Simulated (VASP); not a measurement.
The cell holds one SrTe (rock salt) (110) slab, with vacuum along c, ions free to move until forces fall under 0.03 eV/Å, no reconstruction beyond this cell, dipole correction on. Ionisation potential and electron affinity count from the cell's own band edges, surface states included.

```xyz
8
Lattice="4.7547 0.0000 0.0000 0.0000 6.7241 0.0000 0.0000 0.0000 24.6537" Properties=species:S:1:pos:R:3 pbc="T T T"
Te     2.3773     0.0000     8.6796
Te     2.3773     0.0000    13.4501
Te     0.0000     3.3621    11.2037
Te     0.0000     3.3621    15.9741
Sr     2.3773     3.3621     9.0441
Sr     0.0000     0.0000    10.9377
Sr     2.3773     3.3621    13.7161
Sr     0.0000     0.0000    15.6097
```

Calculation: PBE GGA, VASP's PBE PAW potentials (set 64) (plane waves; VASP 6.6.1). Run with 400 eV cut-off, 4×3×1 Γ-centred mesh, Gaussian smearing of 0.050 eV, potentials Te Sr_sv.

Slab and bulk use different k-meshes, so the surface energy is good to a few per cent at best.

**Question.** Predict its surface energy, ionisation potential, electron affinity.

**Answer.** 
| Item | Value |
|---|---|
| surface energy | 0.55 J/m² |
| ionisation potential | 4.29 eV |
| electron affinity | 2.49 eV |

The cell is a thin slab with vacuum, built from SrTe (rock salt): (110) face.
